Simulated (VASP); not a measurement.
# Na3SeBr (antiperovskite type (invented)) in VASP: further runs

Na3SeBr (antiperovskite type (invented)) is run at these levels: LDA; tasks: single point.

All numbers are computed with VASP 6.6.1; they aren't measurements. Logs are shortened: lines on timing, memory, paths and dates and some standing lists are left out, and cuts for length are marked.

### Step 1. The cell of the first run

The structure is cubic, space group Pm-3m (No. 221). The conventional cell has a = 6.000 Å, b = 6.000 Å, c = 6.000 Å, α = 90.00°, β = 90.00°, γ = 90.00°. Within 5.6 Å of Br (site symmetry m-3m) lie 12 Na at 4.24 Å and 8 Se at 5.20 Å. Within 3.9 Å of Se (site symmetry m-3m) lie 6 Na at 3.00 Å. Na (site symmetry 4/mmm) has 2 Se at 3.00 Å within 3.9 Å.

### Step 2. Single point, LDA

INCAR reads:

```
SYSTEM = Na3SeBr
  PREC = Accurate
  ENCUT = 520
  EDIFF = 1E-7
  ISMEAR = 0
  SIGMA = 0.1
  LREAL = .FALSE.
  LASPH = .TRUE.
  NELM = 100
  ALGO = Normal
  ISIF = 2
  LWAVE = .FALSE.
  LCHARG = .FALSE.
  NBANDS = 25
```

KPOINTS reads:

```
Automatic mesh
0
G
  4 4 4
  0 0 0
```

POSCAR reads:

```
Na3SeBr
1.0
    6.0000000000      0.0000000000      0.0000000000
    0.0000000000      6.0000000000      0.0000000000
    0.0000000000      0.0000000000      6.0000000000
Br Se Na
1 1 3
Direct
    0.0000000000      0.0000000000      0.0000000000
    0.5000000000      0.5000000000      0.5000000000
    0.5000000000      0.5000000000      0.0000000000
    0.5000000000      0.0000000000      0.5000000000
    0.0000000000      0.5000000000      0.5000000000
```

Potentials or basis: VASP PAW LDA potentials, release 64 (Br, Se, Na_pv).

Run with:

```
> cat potpaw_LDA.64/Br/POTCAR potpaw_LDA.64/Se/POTCAR potpaw_LDA.64/Na_pv/POTCAR > POTCAR
> mpirun -np 1 vasp_std > vasp.out
```

OUTCAR:

```text
SYSTEM = Na3SeBr
   PREC = Accurate
   ENCUT = 520
   EDIFF = 1E-7
   ISMEAR = 0
   LREAL = .FALSE.
   LASPH = .TRUE.
   NELM = 100
   ISIF = 2

 ion  position               nearest neighbor table
   1  0.000  0.000  0.000-
   2  0.500  0.500  0.500-
   3  0.500  0.500  0.000-
   4  0.500  0.000  0.500-
   5  0.000  0.500  0.500-

  LATTYP: Found a simple cubic cell.
 ALAT       =     6.0000000000

  Lattice vectors:

 A1 = (   6.0000000000,   0.0000000000,   0.0000000000)
 A2 = (   0.0000000000,   6.0000000000,   0.0000000000)
 A3 = (   0.0000000000,   0.0000000000,   6.0000000000)

Analysis of symmetry for initial positions (statically):
=====================================================================
 Subroutine PRICEL returns:
 Original cell was already a primitive cell.

 Routine SETGRP: Setting up the symmetry group for a
 simple cubic supercell.

 Subroutine GETGRP returns: Found 48 space group operations
 (whereof 48 operations were pure point group operations)
 out of a pool of 48 trial point group operations.

The static configuration has the point symmetry O_h .

Analysis of symmetry for dynamics (positions and initial velocities):
=====================================================================
 Subroutine PRICEL returns:
 Original cell was already a primitive cell.

 Routine SETGRP: Setting up the symmetry group for a
 simple cubic supercell.

 Subroutine GETGRP returns: Found 48 space group operations
 (whereof 48 operations were pure point group operations)
 out of a pool of 48 trial point group operations.

The dynamic configuration has the point symmetry O_h .

 Subroutine INISYM returns: Found 48 space group operations
 (whereof 48 operations are pure point group operations),
 and found     1 'primitive' translations

----------------------------------------------------------------------------------------

                                     Primitive cell

  volume of cell :     216.0000

  direct lattice vectors                    reciprocal lattice vectors
     6.000000000  0.000000000  0.000000000     0.166666667  0.000000000  0.000000000
     0.000000000  6.000000000  0.000000000     0.000000000  0.166666667  0.000000000
     0.000000000  0.000000000  6.000000000     0.000000000  0.000000000  0.166666667

  length of vectors
     6.000000000  6.000000000  6.000000000     0.166666667  0.166666667  0.166666667

  position of ions in fractional coordinates (direct lattice)
     0.000000000  0.000000000  0.000000000
     0.500000000  0.500000000  0.500000000
     0.500000000  0.500000000  0.000000000
     0.500000000  0.000000000  0.500000000
     0.000000000  0.500000000  0.500000000

  ion indices of the primitive-cell ions
   primitive index   ion index
                 1           1
                 2           2
                 3           3
                 4           4
                 5           5

----------------------------------------------------------------------------------------

 KPOINTS: Automatic mesh

Automatic generation of k-mesh.
 Grid dimensions read from file:
 generate k-points for:    4    4    4

 Generating k-lattice:

  Cartesian coordinates                     Fractional coordinates (reciprocal lattice)
     0.041666667  0.000000000  0.000000000     0.250000000  0.000000000  0.000000000
     0.000000000  0.041666667  0.000000000     0.000000000  0.250000000  0.000000000
     0.000000000  0.000000000  0.041666667     0.000000000  0.000000000  0.250000000

  Length of vectors
     0.041666667  0.041666667  0.041666667

  Shift w.r.t. Gamma in fractional coordinates (k-lattice)
     0.000000000  0.000000000  0.000000000

 Subroutine IBZKPT returns following result:
 ===========================================

 Found     10 irreducible k-points:

 Following reciprocal coordinates:
            Coordinates               Weight
  0.000000  0.000000  0.000000      1.000000
  0.250000  0.000000  0.000000      6.000000
  0.500000  0.000000  0.000000      3.000000
  0.250000  0.250000  0.000000     12.000000
  0.500000  0.250000  0.000000     12.000000
  0.500000  0.500000  0.000000      3.000000
  0.250000  0.250000  0.250000      8.000000
  0.500000  0.250000  0.250000     12.000000
  0.500000  0.500000  0.250000      6.000000
  0.500000  0.500000  0.500000      1.000000
   k-points           NKPTS =     10   k-points in BZ     NKDIM =     10   number of bands    NBANDS=     25
   number of dos      NEDOS =    301   number of ions     NIONS =      5
   total plane-waves  NPLWV = 110592
   dimension x,y,z NGX =    48 NGY =   48 NGZ =   48
   dimension x,y,z NGXF=    96 NGYF=   96 NGZF=   96
   ions per type =               1   1   3
   NGX,Y,Z   is equivalent  to a cutoff of  13.30, 13.30, 13.30 a.u.
   NGXF,Y,Z  is equivalent  to a cutoff of  26.60, 26.60, 26.60 a.u.
 SYSTEM =  Na3SeBr
   PREC   = accura    normal or accurate (medium, high low for compatibility)
   ISTART =      0    job   : 0-new  1-cont  2-samecut
   ICHARG =      2    charge: 1-file 2-atom 10-const
   ISPIN  =      1    spin polarized calculation?
   LNONCOLLINEAR =      F non collinear calculations
   LSORBIT =      F    spin-orbit coupling
   LASPH  =      T    aspherical Exc in radial PAW
   ENCUT  =  520.0 eV  38.22 Ry    6.18 a.u.  11.16 11.16 11.16*2*pi/ulx,y,z
   NELM   =    100;   NELMIN=  2; NELMDL= -5     # of ELM steps
   EDIFF  = 0.1E-06   stopping-criterion for ELM
   LREAL  =      F    real-space projection
   EDIFFG = 0.1E-05   stopping-criterion for IOM
   NSW    =      0    number of steps for IOM
   IBRION =     -1    ionic relax: 0-MD 1-quasi-New 2-CG
   NFREE  =      0    steps in history (QN), initial steepest desc. (CG)
   ISIF   =      2    stress and relaxation
   ISYM   =      2    0-nonsym 1-usesym 2-fastsym
   POTIM  = 0.5000    time-step for ionic-motion
   TEBEG  =    0.0;   TEEND  =   0.0 temperature during run
   PSTRESS=    0.0 pullay stress
   NELECT =      34.0000    total number of electrons
   NUPDOWN=      -1.0000    fix difference up-down
   EMIN   =  10.00;   EMAX   =-10.00  energy-range for DOS
   EFERMI =   0.00;   METHOD = LEGACY
   ISMEAR =     0;   SIGMA  =   0.10  broadening in eV -4-tet -1-fermi 0-gaus
   EFERMI_NEDOS =   21; number of points for ismear=-14 and -15
   IALGO  =     38    algorithm
   IMIX   =      4    mixing-type and parameters
     AMIX     =   0.40;   BMIX     =  1.00
     AMIX_MAG =   1.60;   BMIX_MAG =  1.00
  volume/ion in A,a.u.               =      43.20       291.53
  Fermi-wavevector in a.u.,A,eV,Ry     =   0.883927  1.670380 10.630606  0.781327
  Thomas-Fermi vector in A             =   2.004759
   LORBIT       =      0    0 simple, 1 ext, 2 COOP (PROOUT), +10 PAW based schemes
   GGA     = CA    functional components
   LHFCALC =     F    Hartree Fock is set to
   AEXX    =    0.0000 exact exchange contribution
   IVDW    =     0    specifies the selected vdW correction
   LEPSILON=     F    determine dielectric tensor
   LRPA    =     F    only Hartree local field effects (RPA)
 non-spin polarized calculation
 Gauss-broadening in eV      SIGMA  =   0.10
  energy-cutoff  :      520.00
  volume of cell :      216.00
 maximum number of plane-waves:      5846
 NGX is ok and might be reduce to    48
   NGX = 23   NGY = 23   NGZ = 23

 number of electron      33.9999977 magnetization

 Free energy of the ion-electron system (eV)
  ---------------------------------------------------
  ext. energy  EPLUGINS =         0.00000000
  ---------------------------------------------------
  free energy    TOTEN  =       -15.07213692 eV

  energy without entropy =      -15.07213692  energy(sigma->0) =      -15.07213692

 E-fermi :  -1.6935     XC(G=0):  -6.3641

 val. band max:       -2.1763303387   @ k =   0.0000   0.0000   0.0000
 cond. band min:      -0.3573004227   @ k =   0.0000   0.0000   0.0000
 fundamental gap:      1.8190299159
 Fermi energy:        -1.6935063769

 k-point     1 :       0.0000    0.0000    0.0000
  band No.  band energies     occupation
      1     -25.3077      2.00000
      2     -25.3077      2.00000
      3     -25.3077      2.00000
      4     -25.3068      2.00000
      5     -25.3068      2.00000
      6     -25.3068      2.00000
[... 17 lines left out ...]
     24       5.1194      0.00000
     25       5.1194      0.00000

 k-point     2 :       0.2500    0.0000    0.0000
  band No.  band energies     occupation
      1     -25.3077      2.00000
      2     -25.3075      2.00000
      3     -25.3075      2.00000
      4     -25.3069      2.00000
      5     -25.3069      2.00000
      6     -25.3068      2.00000
[... 17 lines left out ...]
     24       4.5635      0.00000
     25       4.8537      0.00000

 k-point     3 :       0.5000    0.0000    0.0000
  band No.  band energies     occupation
      1     -25.3076      2.00000
      2     -25.3073      2.00000
      3     -25.3073      2.00000
      4     -25.3072      2.00000
      5     -25.3072      2.00000
      6     -25.3069      2.00000
[... 17 lines left out ...]
     24       4.6537      0.00000
     25       4.6537      0.00000

 k-point     4 :       0.2500    0.2500    0.0000
  band No.  band energies     occupation
      1     -25.3084      2.00000
      2     -25.3074      2.00000
      3     -25.3073      2.00000
      4     -25.3072      2.00000
      5     -25.3070      2.00000
      6     -25.3060      2.00000
[... 17 lines left out ...]
     24       4.2396      0.00000
     25       5.3806      0.00000
[... 85 lines left out ...]
 k-point     8 :       0.5000    0.2500    0.2500
  band No.  band energies     occupation
      1     -25.3089      2.00000
      2     -25.3087      2.00000
      3     -25.3083      2.00000
      4     -25.3061      2.00000
      5     -25.3057      2.00000
      6     -25.3055      2.00000
[... 17 lines left out ...]
     24       5.6833      0.00000
     25       5.7459      0.00000

 k-point     9 :       0.5000    0.5000    0.2500
  band No.  band energies     occupation
      1     -25.3095      2.00000
      2     -25.3088      2.00000
      3     -25.3088      2.00000
      4     -25.3056      2.00000
      5     -25.3056      2.00000
      6     -25.3050      2.00000
[... 17 lines left out ...]
     24       5.2965      0.00000
     25       5.5209      0.00000

 k-point    10 :       0.5000    0.5000    0.5000
  band No.  band energies     occupation
      1     -25.3095      2.00000
      2     -25.3095      2.00000
      3     -25.3095      2.00000
      4     -25.3050      2.00000
      5     -25.3050      2.00000
      6     -25.3050      2.00000
[... 17 lines left out ...]
     24       4.2539      0.00000
     25       4.5687      0.00000

------------------------ aborting loop because EDIFF is reached ----------------------------------------

  FORCE on cell =-STRESS in cart. coord.  units (eV):
  Direction    XX          YY          ZZ          XY          YZ          ZX
  --------------------------------------------------------------------------------------
  -------------------------------------------------------------------------------------
  Total       -4.5425110     -4.5425110     -4.5425110     -0.0000000     -0.0000000      0.0000000
  in kB      -33.6940189    -33.6940189    -33.6940189     -0.0000000     -0.0000000      0.0000000
  external PRESSURE =     -33.6940189 kB  Pullay stress =       0.0000000 kB

 VOLUME and BASIS-vectors are now :
 -----------------------------------------------------------------------------
  energy-cutoff  :      520.00
  volume of cell :      216.00
      direct lattice vectors                 reciprocal lattice vectors
     6.000000000  0.000000000  0.000000000     0.166666667  0.000000000  0.000000000
     0.000000000  6.000000000  0.000000000     0.000000000  0.166666667  0.000000000
     0.000000000  0.000000000  6.000000000     0.000000000  0.000000000  0.166666667

 POSITION                                       TOTAL-FORCE (eV/Angst)
 -----------------------------------------------------------------------------------
      0.00000      0.00000      0.00000         0.000000      0.000000      0.000000
      3.00000      3.00000      3.00000         0.000000      0.000000      0.000000
      3.00000      3.00000      0.00000         0.000000      0.000000      0.000000
      3.00000      0.00000      3.00000         0.000000      0.000000      0.000000
      0.00000      3.00000      3.00000         0.000000      0.000000      0.000000
 -----------------------------------------------------------------------------------
    total drift:                                0.000000      0.000000     -0.000000

  FREE ENERGIE OF THE ION-ELECTRON SYSTEM (eV)
  ---------------------------------------------------
  free  energy   TOTEN  =       -15.0721369241 eV

  energy  without entropy=      -15.0721369241  energy(sigma->0) =      -15.07213692
```

It took 66 s on 1 thread of Intel Xeon Platinum 8488C (Sapphire Rapids), shared host; peak memory 0.27 GiB.

What came out:

| Quantity | Value |
| --- | --- |
| Free energy | -15.0721 eV |
| Pressure | -3.4 GPa |
| Band gap on the k mesh | 1.82 eV, direct |

A hybrid or GW would open this gap; LDA tends to underestimate it.

(Part 1 of 2 ends here.)
